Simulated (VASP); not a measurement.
A (001) film of HgTe (zinc blende) is held to a substrate: both in-plane axes are strained alike, while the normal axis and the ions relax (no surfaces; a periodic cell). The unstrained cell, as relaxed, is slightly tetragonal (its c/a is a little under the √2 of a cubic crystal), whereas real zinc blende is cubic; strains count from this cell:

```xyz
4
Lattice="4.5650 0.0000 0.0000 0.0000 4.5650 0.0000 0.0000 0.0000 6.4315" Properties=species:S:1:pos:R:3 pbc="T T T"
Hg     0.0000     0.0000     0.0000
Hg     2.2825     2.2825     3.2157
Te     2.2825     0.0000     1.6079
Te     0.0000     2.2825     4.8236
```

Level of theory: LDA (Ceperley-Alder, Perdew-Zunger), VASP's LDA PAW potentials (set 64) (plane waves; VASP). The films relaxed at 500 eV, and energies and bands are at 400 eV on a 7×7×5 Γ-centred mesh. The normal strain counts from the row without strain; gaps come from mesh and path in this cell's own zone, into which the crystal's zone is folded, and 0.00 means none. mBJ runs use the same cells.

Spin-orbit coupling is left out. It is strong here: real unstrained HgTe is a zero-gap semimetal with inverted bands, so the small mBJ gaps below aren't the material's own. Gaps of 0.02 eV or less can come from k-points that miss a band crossing, and don't show that a gap opens.

```tsv
in-plane strain (%)	strain along the normal (%)	E over the lowest row (meV/atom)	gap, LDA (eV)	gap, mBJ (eV)
-3	?	?	?	?
-2	+2.85	3.4	0.00	0.05
-1	+1.47	0.8	0.00	0.07
+0	+0.00	0.0	0.00	0.08
+1	-1.44	0.8	0.02	0.01
+2	-2.93	3.2	0.02	0.02
+3	?	?	0.00	0.02
```

### Question
Some entries are withheld; supply them.

### Answer

- -3, strain along the normal (%): +4.23
- -3, E over the lowest row (meV/atom): 8.0
- -3, gap, LDA (eV): 0.00
- -3, gap, mBJ (eV): 0.03
- +3, strain along the normal (%): -4.37
- +3, E over the lowest row (meV/atom): 7.2

Runs of the series that failed, ran out of time, didn't relax or are held back are left out.

The compound is HgTe in the zinc blende structure.
